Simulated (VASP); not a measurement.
# PbS (Pnma) in VASP: single point with PBEsol

Aim: the single point of PbS with PBEsol.

All numbers are computed with VASP 6.6.1; they aren't measurements. Logs are shortened: lines on timing, memory, paths and dates and some standing lists are left out, and cuts for length are marked.

## 1. The cell of the first run

The structure is orthorhombic, space group Pnma (No. 62). The conventional cell has a = 7.269 Å, b = 4.068 Å, c = 7.047 Å, α = 90.00°, β = 90.00°, γ = 90.00°. Within 3.7 Å of Pb (site symmetry m) lie 6 S at 2.83 to 3.12 Å and 2 Pb at 3.63 Å. Within 3.7 Å of S (site symmetry m) lie 6 Pb at 2.83 to 3.12 Å.

## 2. Single point, PBEsol (atoms displaced along a vibrational mode)

File INCAR:

```
PREC = Accurate ; ENCUT = 520
EDIFF = 1E-7 ; ISMEAR = 1
SIGMA = 0.15 ; LREAL = False
LASPH = True ; NELM = 100
ALGO = Normal ; ISIF = 2
LWAVE = False ; LCHARG = False
GGA = PS ; NBANDS = 50
```

File KPOINTS:

```
Automatic mesh
0
Gamma
  8 6 4
```

File POSCAR:

```
PbS
1.0
    4.0683400408      0.0000000000      0.0000000000
    0.0000000000      7.0465716532      0.0000000000
    0.0000000000      0.0000000000      7.2689196984
Pb S
4 4
Direct
    0.0000000000      0.0013439927     -0.0004994628
    0.5000000000      0.4986560073      0.0004994628
    0.0000000000     -0.0013439927      0.4995005372
    0.5000000000      0.5013439927      0.5004994628
    0.0000000000      0.3333333333      0.2197341546
    0.5000000000      0.8333333333      0.2802658454
    0.5000000000      0.1666666667      0.7802658454
    1.0000000000      0.6666666667      0.7197341546
```

Potentials or basis: VASP PAW PBE potentials, release 64 (Pb_d, S).

Started as:

```console
cat potpaw_PBE.64/Pb_d/POTCAR potpaw_PBE.64/S/POTCAR > POTCAR
mpirun -np 1 vasp_std > vasp.out
```

OUTCAR:

```text
PREC = Accurate
   ENCUT = 520
   EDIFF = 1E-7
   ISMEAR = 1
   LREAL = False
   LASPH = True
   NELM = 100
   ISIF = 2
   GGA = PS

 ion  position               nearest neighbor table
   1  0.000  0.001  1.000-   7 2.83   7 2.83   5 2.83   8 3.11   6 3.12   6 3.12   3 3.63   3 3.63
                             2 4.05   2 4.05   2 4.08   2 4.08
   2  0.500  0.499  0.000-   5 2.83   5 2.83   7 2.83   6 3.11   8 3.12   8 3.12   4 3.63   4 3.63
                             1 4.05   1 4.05   1 4.08   1 4.08
   3  0.000  0.999  0.500-   6 2.83   6 2.83   8 2.83   5 3.11   7 3.12   7 3.12   1 3.63   1 3.63
                             4 4.05   4 4.05   4 4.08   4 4.08
   4  0.500  0.501  0.500-   8 2.83   8 2.83   6 2.83   7 3.11   5 3.12   5 3.12   2 3.63   2 3.63
                             3 4.05   3 4.05   3 4.08   3 4.08
   5  0.000  0.333  0.220-   2 2.83   2 2.83   1 2.83   3 3.11   4 3.12   4 3.12
   6  0.500  0.833  0.280-   3 2.83   3 2.83   4 2.83   2 3.11   1 3.12   1 3.12
   7  0.500  0.167  0.780-   1 2.83   1 2.83   2 2.83   4 3.11   3 3.12   3 3.12
   8  0.000  0.667  0.720-   4 2.83   4 2.83   3 2.83   1 3.11   2 3.12   2 3.12

  LATTYP: Found a simple orthorhombic cell.
 ALAT       =     4.0683400408
 B/A-ratio  =     1.7320508076
 C/A-ratio  =     1.7867040674

  Lattice vectors:

 A1 = (   4.0683400408,   0.0000000000,   0.0000000000)
 A2 = (   0.0000000000,   7.0465716532,   0.0000000000)
 A3 = (   0.0000000000,   0.0000000000,   7.2689196984)

Analysis of symmetry for initial positions (statically):
=====================================================================
 Subroutine PRICEL returns:
 Original cell was already a primitive cell.

 Routine SETGRP: Setting up the symmetry group for a
 simple orthorhombic supercell.

 Subroutine GETGRP returns: Found  8 space group operations
 (whereof  2 operations were pure point group operations)
 out of a pool of  8 trial point group operations.

The static configuration has the point symmetry C_1h.
 The point group associated with its full space group is D_2h.

Analysis of symmetry for dynamics (positions and initial velocities):
=====================================================================
 Subroutine PRICEL returns:
 Original cell was already a primitive cell.

 Routine SETGRP: Setting up the symmetry group for a
 simple orthorhombic supercell.

 Subroutine GETGRP returns: Found  8 space group operations
 (whereof  2 operations were pure point group operations)
 out of a pool of  8 trial point group operations.

The dynamic configuration has the point symmetry C_1h.
 The point group associated with its full space group is D_2h.

 Subroutine INISYM returns: Found  8 space group operations
 (whereof  2 operations are pure point group operations),
 and found     1 'primitive' translations

----------------------------------------------------------------------------------------

                                     Primitive cell

  volume of cell :     208.3843

  direct lattice vectors                    reciprocal lattice vectors
     4.068340041  0.000000000  0.000000000     0.245800496  0.000000000  0.000000000
     0.000000000  7.046571653  0.000000000     0.000000000  0.141912983  0.000000000
     0.000000000  0.000000000  7.268919698     0.000000000  0.000000000  0.137572025

  length of vectors
     4.068340041  7.046571653  7.268919698     0.245800496  0.141912983  0.137572025

  position of ions in fractional coordinates (direct lattice)
     0.000000000  0.001343993  0.999500537
     0.500000000  0.498656007  0.000499463
     0.000000000  0.998656007  0.499500537
     0.500000000  0.501343993  0.500499463
     0.000000000  0.333333333  0.219734155
     0.500000000  0.833333333  0.280265845
     0.500000000  0.166666667  0.780265845
     0.000000000  0.666666667  0.719734155

  ion indices of the primitive-cell ions
   primitive index   ion index
                 1           1
                 2           2
                 3           3
                 4           4
                 5           5
                 6           6
                 7           7
                 8           8

----------------------------------------------------------------------------------------

 KPOINTS: Automatic mesh

Automatic generation of k-mesh.
 Grid dimensions read from file:
 generate k-points for:    8    6    4

 Generating k-lattice:

  Cartesian coordinates                     Fractional coordinates (reciprocal lattice)
     0.030725062  0.000000000  0.000000000     0.125000000  0.000000000  0.000000000
     0.000000000  0.023652164  0.000000000     0.000000000  0.166666667  0.000000000
     0.000000000  0.000000000  0.034393006     0.000000000  0.000000000  0.250000000

  Length of vectors
     0.030725062  0.023652164  0.034393006

  Shift w.r.t. Gamma in fractional coordinates (k-lattice)
     0.000000000  0.000000000  0.000000000

 Subroutine IBZKPT returns following result:
 ===========================================

 Found     60 irreducible k-points:

 Following reciprocal coordinates:
            Coordinates               Weight
  0.000000  0.000000  0.000000      1.000000
  0.125000  0.000000  0.000000      2.000000
  0.250000  0.000000  0.000000      2.000000
  0.375000  0.000000  0.000000      2.000000
  0.500000  0.000000  0.000000      1.000000
  0.000000  0.166667  0.000000      2.000000
[... 16 lines left out ...]
  0.250000  0.000000  0.250000      4.000000
  0.375000  0.000000  0.250000      4.000000
 [... further k-points ...]
   k-points           NKPTS =     60   k-points in BZ     NKDIM =     60   number of bands    NBANDS=     50
   number of dos      NEDOS =    301   number of ions     NIONS =      8
   total plane-waves  NPLWV =  87480
   dimension x,y,z NGX =    30 NGY =   54 NGZ =   54
   dimension x,y,z NGXF=    60 NGYF=  108 NGZF=  108
   ions per type =               4   4
   NGX,Y,Z   is equivalent  to a cutoff of  12.26, 12.74, 12.35 a.u.
   NGXF,Y,Z  is equivalent  to a cutoff of  24.52, 25.48, 24.70 a.u.
 SYSTEM =  unknown system
   PREC   = accura    normal or accurate (medium, high low for compatibility)
   ISTART =      0    job   : 0-new  1-cont  2-samecut
   ICHARG =      2    charge: 1-file 2-atom 10-const
   ISPIN  =      1    spin polarized calculation?
   LNONCOLLINEAR =      F non collinear calculations
   LSORBIT =      F    spin-orbit coupling
   LASPH  =      T    aspherical Exc in radial PAW
   ENCUT  =  520.0 eV  38.22 Ry    6.18 a.u.   7.56 13.10 13.52*2*pi/ulx,y,z
   NELM   =    100;   NELMIN=  2; NELMDL= -5     # of ELM steps
   EDIFF  = 0.1E-06   stopping-criterion for ELM
   LREAL  =      F    real-space projection
   EDIFFG = 0.1E-05   stopping-criterion for IOM
   NSW    =      0    number of steps for IOM
   IBRION =     -1    ionic relax: 0-MD 1-quasi-New 2-CG
   NFREE  =      0    steps in history (QN), initial steepest desc. (CG)
   ISIF   =      2    stress and relaxation
   ISYM   =      2    0-nonsym 1-usesym 2-fastsym
   POTIM  = 0.5000    time-step for ionic-motion
   TEBEG  =    0.0;   TEEND  =   0.0 temperature during run
   PSTRESS=    0.0 pullay stress
   NELECT =      80.0000    total number of electrons
   NUPDOWN=      -1.0000    fix difference up-down
   EMIN   =  10.00;   EMAX   =-10.00  energy-range for DOS
   EFERMI =   0.00;   METHOD = LEGACY
   ISMEAR =     1;   SIGMA  =   0.15  broadening in eV -4-tet -1-fermi 0-gaus
   EFERMI_NEDOS =   21; number of points for ismear=-14 and -15
   IALGO  =     38    algorithm
   IMIX   =      4    mixing-type and parameters
     AMIX     =   0.40;   BMIX     =  1.00
     AMIX_MAG =   1.60;   BMIX_MAG =  1.00
  volume/ion in A,a.u.               =      26.05       175.78
  Fermi-wavevector in a.u.,A,eV,Ry     =   1.189825  2.248444 19.261550  1.415684
  Thomas-Fermi vector in A             =   2.325924
   LORBIT       =      0    0 simple, 1 ext, 2 COOP (PROOUT), +10 PAW based schemes
   GGA     = PS    functional components
   LHFCALC =     F    Hartree Fock is set to
   AEXX    =    0.0000 exact exchange contribution
   IVDW    =     0    specifies the selected vdW correction
   LEPSILON=     F    determine dielectric tensor
   LRPA    =     F    only Hartree local field effects (RPA)
 non-spin polarized calculation
 Methfessel and Paxton  Order N= 1 SIGMA  =   0.15
  energy-cutoff  :      520.00
  volume of cell :      208.38
 maximum number of plane-waves:      5656
   NGX = 15   NGY = 27   NGZ = 27

 number of electron      80.0000007 magnetization

 Free energy of the ion-electron system (eV)
  ---------------------------------------------------
  ext. energy  EPLUGINS =         0.00000000
  ---------------------------------------------------
  free energy    TOTEN  =       -37.31389194 eV

  energy without entropy =      -37.31485275  energy(sigma->0) =      -37.31421221

 E-fermi :   5.7977     XC(G=0):  -9.8633

 val. band max:        5.7021203676   @ k =   0.2500   0.0000   0.0000
 cond. band min:       6.0296995291   @ k =   0.5000   0.5000   0.0000
 fundamental gap:      0.3275791616
 Fermi energy:         5.7977452906

 k-point     1 :       0.0000    0.0000    0.0000
  band No.  band energies     occupation
      1     -11.2594      2.00000
      2     -11.1984      2.00000
      3     -11.1697      2.00000
      4     -11.1277      2.00000
      5     -11.1158      2.00000
      6     -11.1142      2.00000
[... 42 lines left out ...]
     49       9.6439      0.00000
     50      10.3519      0.00000

 k-point     2 :       0.1250    0.0000    0.0000
  band No.  band energies     occupation
      1     -11.2481      2.00000
      2     -11.1947      2.00000
      3     -11.1673      2.00000
      4     -11.1395      2.00000
      5     -11.1291      2.00000
      6     -11.1124      2.00000
[... 42 lines left out ...]
     49       9.7304      0.00000
     50      10.2194      0.00000

 k-point     3 :       0.2500    0.0000    0.0000
  band No.  band energies     occupation
      1     -11.2196      2.00000
      2     -11.1858      2.00000
      3     -11.1751      2.00000
      4     -11.1662      2.00000
      5     -11.1631      2.00000
      6     -11.1117      2.00000
[... 1102 lines left out ...]
     49       9.9453      0.00000
     50      10.1326      0.00000

 k-point    24 :       0.3750    0.0000    0.2500
  band No.  band energies     occupation
      1     -11.1957      2.00000
      2     -11.1874      2.00000
      3     -11.1755      2.00000
      4     -11.1476      2.00000
      5     -11.1341      2.00000
      6     -11.1215      2.00000
[... 42 lines left out ...]
     49       9.9945      0.00000
     50      10.1915      0.00000

 [... further k-points ...]
[... 5 lines left out ...]
  --------------------------------------------------------------------------------------
  -------------------------------------------------------------------------------------
  Total        0.5203320     -0.1911261      2.2896594     -0.0000000      0.0000000      0.0000000
  in kB        4.0006090     -1.4694862     17.6042074     -0.0000000      0.0000000      0.0000000
  external PRESSURE =       6.7117768 kB  Pullay stress =       0.0000000 kB

 VOLUME and BASIS-vectors are now :
 -----------------------------------------------------------------------------
  energy-cutoff  :      520.00
  volume of cell :      208.38
      direct lattice vectors                 reciprocal lattice vectors
     4.068340041  0.000000000  0.000000000     0.245800496  0.000000000  0.000000000
     0.000000000  7.046571653  0.000000000     0.000000000  0.141912983  0.000000000
     0.000000000  0.000000000  7.268919698     0.000000000  0.000000000  0.137572025

 POSITION                                       TOTAL-FORCE (eV/Angst)
 -----------------------------------------------------------------------------------
      0.00000      0.00947      7.26529        -0.000000     -0.073163      0.023180
      2.03417      3.51382      0.00363        -0.000000      0.073163     -0.023180
      0.00000      7.03710      3.63083        -0.000000      0.073163      0.023180
      2.03417      3.53276      3.63809        -0.000000     -0.073163     -0.023180
      0.00000      2.34886      1.59723         0.000000      0.032550      0.094953
      2.03417      5.87214      2.03723         0.000000      0.032550     -0.094953
      2.03417      1.17443      5.67169         0.000000     -0.032550     -0.094953
      0.00000      4.69771      5.23169         0.000000     -0.032550      0.094953
 -----------------------------------------------------------------------------------
    total drift:                                0.000000      0.000000     -0.000000

  FREE ENERGIE OF THE ION-ELECTRON SYSTEM (eV)
  ---------------------------------------------------
  free  energy   TOTEN  =       -37.3138919365 eV

  energy  without entropy=      -37.3148527522  energy(sigma->0) =      -37.31421221
```

Wall time 11 min (1 thread of Intel Xeon Platinum 8259CL at 2.50GHz (Skylake/Cascade Lake), shared host); peak memory 0.58 GiB.

Results:

| Item | Value |
| --- | --- |
| Free energy | -37.3139 eV |
| Pressure | 0.7 GPa |
| Largest force | 0.100 eV/Å |
| Band gap on the k mesh | 0.33 eV (least direct gap 0.49 eV) |

Forces in eV/Å, atoms in the order of the input:
```
Pb   0.000 -0.073  0.023
Pb   0.000  0.073 -0.023
Pb   0.000  0.073  0.023
Pb   0.000 -0.073 -0.023
S    0.000  0.033  0.095
S    0.000  0.033 -0.095
S    0.000 -0.033 -0.095
S    0.000 -0.033  0.095
```

Stress tensor (GPa, compression positive):
```
 0.40  0.00  0.00
 0.00 -0.15  0.00
 0.00  0.00  1.76
```

Caveat: the cell differs from its parent crystal (atoms displaced along a vibrational mode); the PAW data sets were made with another functional, which shifts forces and pressure a little; spin-orbit coupling is left out, which moves the levels of the heavy elements. A k mesh can miss the band edges.
